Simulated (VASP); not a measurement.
Method: PBE GGA, VASP's PBE PAW potentials (set 64) (plane waves; VASP).

VASP ran on this input.

POSCAR:
```
Mg2Si
1
    0.0000000000     3.1698200000     3.1698200000
    3.1698200000     0.0000000000     3.1698200000
    3.1698200000     3.1698200000     0.0000000000
Mg Si
2 1
Direct
  0.2500000000   0.2500000000   0.2500000000
  0.7500000000   0.7500000000   0.7500000000
  0.0000000000   0.0000000000   0.0000000000
```

INCAR:
```
! general
SYSTEM =Mg2Si
PREC   =Normal
ENCUT  =500   ! plane-wave cut-off (eV)
LREAL  =.FALSE.   ! projection in real space or not
LASPH  =.TRUE.
NBANDS =132

! electronic loop
EDIFF  =1E-8   ! SCF stop (eV)
NELM   =1
ALGO   =Exact

! smearing
ISMEAR =0   ! Gaussian
SIGMA  =0.01   ! width (eV)

! functional
GGA    =PE   ! PBE

! output
LWAVE  =.TRUE.
LCHARG =.FALSE.

! other
LOPTICS=.TRUE.
```

KPOINTS:
```
kpoints
0
gamma
  4 4 4
```

POTCAR, in this order: Mg_sv_GW Si_GW (PBE.64 set). Program: vasp_std. Read from the step before: WAVECAR.

### Question
What will the output report for the number of irreducible k-points (NKPTS), largest plane-wave count, number of space-group operations, FFT grid (NGX, NGY, NGZ)?

### Answer

The number of irreducible k-points (NKPTS) is 8, the largest plane-wave count is 1639 and the number of space-group operations comes out as 48. The FFT grid (NGX, NGY, NGZ) comes out as 28 × 28 × 28.

The structure comes from a computed database's Mg2Si entry (Fm-3m); how it stands against other phases isn't given here. The cell was not relaxed at this level.
